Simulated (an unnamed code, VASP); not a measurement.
One calculation of Ta3Si3N, two programs

The input INCAR:

```
SYSTEM = Ta3Si3N
PREC = Accurate
ENCUT = 600
EDIFF = 1E-6
ISMEAR = 0
SIGMA = 0.1
LREAL = .False.
LASPH = .True.
NELM = 100
ALGO = Normal
ISIF = 3
LWAVE = .False.
LCHARG = .False.
GGA = PE
IBRION = 2
NSW = 90
EDIFFG = -0.04
```

Contents of KPOINTS:

```
regular mesh
0
Gamma
  4 4 4
  0 0 0
```

POSCAR

```
Ta3Si3N
1.0
    4.5225202500      0.0000000000      0.0000000000
    0.0000000000      4.5225202500      0.0000000000
    0.0000000000      0.0000000000      4.5225202500
Ta Si N
3 3 1
Direct
    0.0000000000      0.5000000000      0.0000000000
    0.0000000000      0.0000000000      0.5000000000
    0.5000000000      0.0000000000      0.0000000000
    0.5000000000      0.0000000000      0.5000000000
    0.5000000000      0.5000000000      0.0000000000
    0.0000000000      0.5000000000      0.5000000000
    0.5000000000      0.5000000000      0.5000000000
```

Input for the unnamed code:

```yaml
crystal:
  lattice:
    - [4.52252025, 0.0, 0.0]
    - [0.0, 4.52252025, 0.0]
    - [0.0, 0.0, 4.52252025]
  atoms:
    - { symbol: Ta, position: [0.0, 0.5, 0.0] }
    - { symbol: Ta, position: [0.0, 0.0, 0.5] }
    - { symbol: Ta, position: [0.5, 0.0, 0.0] }
    - { symbol: Si, position: [0.5, 0.0, 0.5] }
    - { symbol: Si, position: [0.5, 0.5, 0.0] }
    - { symbol: Si, position: [0.0, 0.5, 0.5] }
    - { symbol: "N", position: [0.5, 0.5, 0.5] }
basis:
  ecutwfc: 420
kpoints:
  mp_grid: { grid: [4, 4, 4] }
hamiltonian:
  xc: pbe
scf:
  occupations: { method: gaussian, width: 0.1 }
  lower_state_search: "off"
output:
  forces: true
  stress: true
  eigenvalues: true
relax:
  adjacent_minimum: "off"
  f_tol: 0.04
  max_steps: 70
  cell: { stress_tol: 0.4 }
```

Change from the starting cell: species swapped into the LiCu3O3 type (Pm-3m, No. 221).

Alike in both runs: task relaxation of cell and atoms; functional PBE; k mesh 4 × 4 × 4; occupations gaussian, width 0.1 eV; no spin polarisation.

|  | VASP | unnamed code |
| --- | --- | --- |
| version | VASP 6.6.1 | unnamed code |
| potentials or method | VASP PAW PBE potentials, release 64 (Ta_pv, Si, N) | scalar-relativistic, plane waves, PAW |
| plane-wave cutoff (eV) | 600 | 420 |
| valence electrons in the cell | 50 | 56 |

|  | VASP | unnamed code | unnamed code less VASP |
| --- | --- | --- | --- |
| gap on the k mesh at the Fermi level, each at its own relaxed structure (eV) | none | none | - |
| relaxed volume (Å³/atom) | 17.54 | 17.53 | -0.004 |
| relaxed cell length with the largest relative difference (Å) | 4.970 | 4.970 | -0.0004 |
| energy change over the relaxation (meV/atom) | -734 | -729 | +4.2 |

A gap of «none» marks a metal or a gap that the smearing closes. The two sets of potentials don't hold the same shells in valence.

Caveats: the volume moved by over 15 % (VASP). Spin-orbit coupling is left out, which matters for the levels of Ta.

Cost of the runs:

|  | unnamed code | VASP |
| --- | --- | --- |
| wall time | 18 s | not given |
| run on | 1 thread | 1 core |
| processor | Arm Neoverse V2 | Intel Xeon 6975P-C (Granite Rapids) |
| launch command | `dft run input.yaml --threads 1 --pin off --max-ram 2048MiB --backend cpu --events-out ev --progress --plain --runs-dir out` | `mpirun -np 1 vasp_std > vasp.out` |

Each time is that of a single run on a host shared with other jobs, which can slow it. The unnamed code's time covers its whole relaxation, of 8 steps. The unnamed code was a development build. These times show the scale of the cost.
